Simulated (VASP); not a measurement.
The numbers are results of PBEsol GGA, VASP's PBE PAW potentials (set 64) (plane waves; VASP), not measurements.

Input for VASP

POSCAR:
```
MoSe2
1
    1.6342173944    -2.8305479709     0.0000000000
    1.6342173944     2.8305479709     0.0000000000
   -0.0000000000    -0.0000000000    12.9409767279
Mo Se
2 4
Direct
  0.3333330000   0.6666670000   0.2500000000
  0.6666670000   0.3333330000   0.7500000000
  0.3333330000   0.6666670000   0.8788254749
  0.6666670000   0.3333330000   0.3788254749
  0.6666670000   0.3333330000   0.1211745251
  0.3333330000   0.6666670000   0.6211745251
```

**KPOINTS**
```
k-points along high-symmetry lines
10
Line-mode
Reciprocal
  0.000000   0.000000   0.000000 ! GAMMA
 -0.000000   0.500000   0.000000 ! M

 -0.000000   0.500000   0.000000 ! M
 -0.333333   0.666667   0.000000 ! K

 -0.333333   0.666667   0.000000 ! K
  0.000000   0.000000   0.000000 ! GAMMA

  0.000000   0.000000   0.000000 ! GAMMA
  0.000000   0.000000   0.500000 ! A

  0.000000   0.000000   0.500000 ! A
 -0.000000   0.500000   0.500000 ! L

 -0.000000   0.500000   0.500000 ! L
 -0.333333   0.666667   0.500000 ! H

 -0.333333   0.666667   0.500000 ! H
  0.000000   0.000000   0.500000 ! A

 -0.000000   0.500000   0.500000 ! L
 -0.000000   0.500000   0.000000 ! M

 -0.333333   0.666667   0.500000 ! H
 -0.333333   0.666667   0.000000 ! K
```

INCAR:
```
SYSTEM = MoSe2
PREC = Accurate
ENCUT = 400
EDIFF = 1E-7
NELM = 100
ALGO = Normal
LREAL = .FALSE.
LASPH = .TRUE.
ISMEAR = 0
SIGMA = 0.05
GGA = PS
LMAXMIX = 4
LWAVE = .FALSE.
LCHARG = .FALSE.
LORBIT = 11
ICHARG = 11
```

POTCAR, in this order: Mo_sv Se (PBE.64 set). Program: vasp_std. Read from the step before: CHGCAR.

The run wrote:

**OSZICAR**
```
       N       E                     dE             d eps       ncg     rms          rms(c)
DAV:   1     0.371736573722E+03    0.37174E+03   -0.26006E+04  6644   0.128E+03
DAV:   2    -0.212153865435E+02   -0.39295E+03   -0.38354E+03  6959   0.345E+02
DAV:   3    -0.418490129367E+02   -0.20634E+02   -0.20296E+02  7169   0.664E+01
DAV:   4    -0.422957216237E+02   -0.44671E+00   -0.44554E+00  6888   0.923E+00
DAV:   5    -0.423070163283E+02   -0.11295E-01   -0.11291E-01  7409   0.126E+00
DAV:   6    -0.423072311373E+02   -0.21481E-03   -0.21476E-03  6986   0.166E-01
DAV:   7    -0.423072366644E+02   -0.55270E-05   -0.55265E-05  7552   0.226E-02
DAV:   8    -0.423072367764E+02   -0.11203E-06   -0.11206E-06  5733   0.304E-03
DAV:   9    -0.423072367806E+02   -0.42082E-08   -0.42073E-08  4624   0.640E-04
   1 F= -.42307237E+02 E0= -.42307237E+02  d E =-.196238E-27
```

### OUTCAR
```
 val. band max:        6.4128922632   @ k =  -0.0000   0.0000   0.0000

 cond. band min:       7.2126483287   @ k =  -0.1852   0.3704   0.0000



 k-point     1 :       0.0000    0.0000    0.0000
  band No.  band energies     occupation
      1     -54.6257      2.00000
      2     -54.6257      2.00000
      3     -28.8420      2.00000
      4     -28.8418      2.00000
      5     -28.6259      2.00000
      6     -28.6259      2.00000
      7     -28.6259      2.00000
      8     -28.6259      2.00000
      9      -8.4819      2.00000
     10      -8.1875      2.00000
     11      -7.5202      2.00000
     12      -7.0764      2.00000
     13      -0.1255      2.00000
     14       1.0260      2.00000
     15       2.9590      2.00000
     16       3.9077      2.00000
     17       3.9077      2.00000
     18       3.9228      2.00000
     19       3.9228      2.00000
     20       4.9167      2.00000
     21       4.9168      2.00000
     22       4.9627      2.00000
     23       4.9628      2.00000
     24       5.2528      2.00000
     25       5.6063      2.00000
     26       6.4129      2.00000
     27       8.9906      0.00000
     28       8.9932      0.00000
     29       9.0590      0.00000
     30       9.0616      0.00000
     31       9.1761      0.00000

 k-point     2 :       0.0000    0.0556    0.0000
  band No.  band energies     occupation
      1     -54.6249      2.00000
      2     -54.6249      2.00000
      3     -28.8401      2.00000
      4     -28.8397      2.00000
      5     -28.6348      2.00000
      6     -28.6347      2.00000
      7     -28.6280      2.00000
      8     -28.6278      2.00000
      9      -8.4369      2.00000
     10      -8.1433      2.00000
     11      -7.4932      2.00000
     12      -7.0542      2.00000
     13      -0.0702      2.00000
     14       1.0806      2.00000
     15       2.9076      2.00000
     16       3.7875      2.00000
     17       3.8077      2.00000
     18       3.9513      2.00000
...
```

The density is held fixed in this step, so its total energy and stress have no physical meaning. Without a dispersion term in the relaxation, distances and binding between the weakly bound layers, chains or molecules are unreliable, and so is what depends on them.

The compound is MoSe2 in the 2H layered structure. It was relaxed first.
